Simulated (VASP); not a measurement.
Method: PBE GGA, VASP's PBE PAW potentials (set 64) (plane waves; VASP).

VASP input:

### POSCAR
```
SrVO3
1
    3.8637527914     0.0000000000     0.0000000000
    0.0000000000     3.8637527914     0.0000000000
    0.0000000000     0.0000000000     3.8637527914
Sr V O
1 1 3
Direct
  0.0000000000   0.0000000000   0.0000000000
  0.5000000000   0.5000000000   0.5000000000
  0.5000000000   0.0000000000   0.5000000000
  0.0000000000   0.5000000000   0.5000000000
  0.5000000000   0.5000000000   0.0000000000
```

File KPOINTS:
```
k-points along high-symmetry lines
15
Line-mode
Reciprocal
  0.000000   0.000000   0.000000 ! GAMMA
  0.000000   0.500000   0.000000 ! X

  0.000000   0.500000   0.000000 ! X
  0.500000   0.500000   0.000000 ! M

  0.500000   0.500000   0.000000 ! M
  0.000000   0.000000   0.000000 ! GAMMA

  0.000000   0.000000   0.000000 ! GAMMA
  0.500000   0.500000   0.500000 ! R

  0.500000   0.500000   0.500000 ! R
  0.000000   0.500000   0.000000 ! X

  0.500000   0.500000   0.500000 ! R
  0.500000   0.500000   0.000000 ! M
```

INCAR:
```
! general
SYSTEM =SrVO3
PREC   =Accurate
ENCUT  =520
LREAL  =F
LASPH  =T
ICHARG =11

! electronic loop
EDIFF  =1E-7
NELM   =100
ALGO   =Normal
LMAXMIX=4

! smearing
ISMEAR =0
SIGMA  =0.05

! functional
GGA    =PE

! output
LWAVE  =F
LCHARG =F
LORBIT =11
```

POTCAR, in this order: Sr_sv V_sv O (PBE.64 set). Program: vasp_std. Read from the step before: CHGCAR.

Output of the run:

File OSZICAR:
```
       N       E                     dE             d eps       ncg     rms          rms(c)
DAV:   1     0.417509170877E+03    0.41751E+03   -0.24660E+04  4328   0.180E+03
DAV:   2    -0.917184576469E+01   -0.42668E+03   -0.42189E+03  5144   0.482E+02
DAV:   3    -0.374644923244E+02   -0.28293E+02   -0.27401E+02  5232   0.121E+02
DAV:   4    -0.383200174242E+02   -0.85553E+00   -0.84875E+00  6552   0.189E+01
DAV:   5    -0.383353434725E+02   -0.15326E-01   -0.15326E-01  5408   0.195E+00
DAV:   6    -0.383357221178E+02   -0.37865E-03   -0.37864E-03  5832   0.239E-01
DAV:   7    -0.383357279869E+02   -0.58690E-05   -0.58686E-05  5712   0.279E-02
DAV:   8    -0.383357280733E+02   -0.86433E-07   -0.86924E-07  4800   0.339E-03
   1 F= -.38335728E+02 E0= -.38334732E+02  d E =-.199223E-02
```

OUTCAR:
```
 val. band max:        5.4552763413   @ k =   0.0714   0.0714   0.0714

 cond. band min:       5.4787038336   @ k =   0.0000   0.1071   0.0000



 k-point     1 :       0.0000    0.0000    0.0000
  band No.  band energies     occupation
      1     -59.7569      2.00000
      2     -33.5830      2.00000
      3     -33.5830      2.00000
      4     -33.5830      2.00000
      5     -28.4647      2.00000
      6     -13.5470      2.00000
      7     -12.3801      2.00000
      8     -12.3801      2.00000
      9     -10.4648      2.00000
     10     -10.4648      2.00000
     11     -10.4648      2.00000
     12       0.9821      2.00000
     13       0.9821      2.00000
     14       0.9821      2.00000
     15       2.9276      2.00000
     16       2.9276      2.00000
     17       2.9276      2.00000
     18       3.7276      2.00000
     19       3.7276      2.00000
     20       3.7276      2.00000
     21       5.1830      2.00000
     22       5.1830      2.00000
     23       5.1830      2.00000
     24       7.3385      0.00000

 k-point     2 :       0.0000    0.0357    0.0000
  band No.  band energies     occupation
      1     -59.7569      2.00000
      2     -33.5834      2.00000
      3     -33.5830      2.00000
      4     -33.5830      2.00000
      5     -28.4643      2.00000
      6     -13.5468      2.00000
      7     -12.3833      2.00000
      8     -12.3796      2.00000
      9     -10.4641      2.00000
     10     -10.4641      2.00000
     11     -10.4553      2.00000
     12       0.9637      2.00000
     13       0.9815      2.00000
     14       0.9815      2.00000
     15       2.9059      2.00000
     16       2.9059      2.00000
     17       2.9151      2.00000
     18       3.6802      2.00000
     19       3.7132      2.00000
     20       3.7132      2.00000
     21       5.1845      2.00000
     22       5.2207      2.00000
     23       5.2207      2.00000
     24       7.3427      0.00000

...
```

The density is held fixed in this step, so its total energy and stress have no physical meaning.

The compound is SrVO3 in the cubic perovskite structure. It was relaxed first. The run is not spin-polarised, so no magnetic state was tried. The electron count is odd and the run is not spin-polarised, which forces a metal. The "val. band max" and "cond. band min" in the output are therefore only the sampled levels just below and above the level up to which this run fills the bands. That level and the occupations come from the k-points on the lines alone, not from a uniform mesh, so they don't give the crystal's Fermi level, which has to be taken from the self-consistent run before. The small spacing between the two levels comes from the discrete k-points and is no gap.
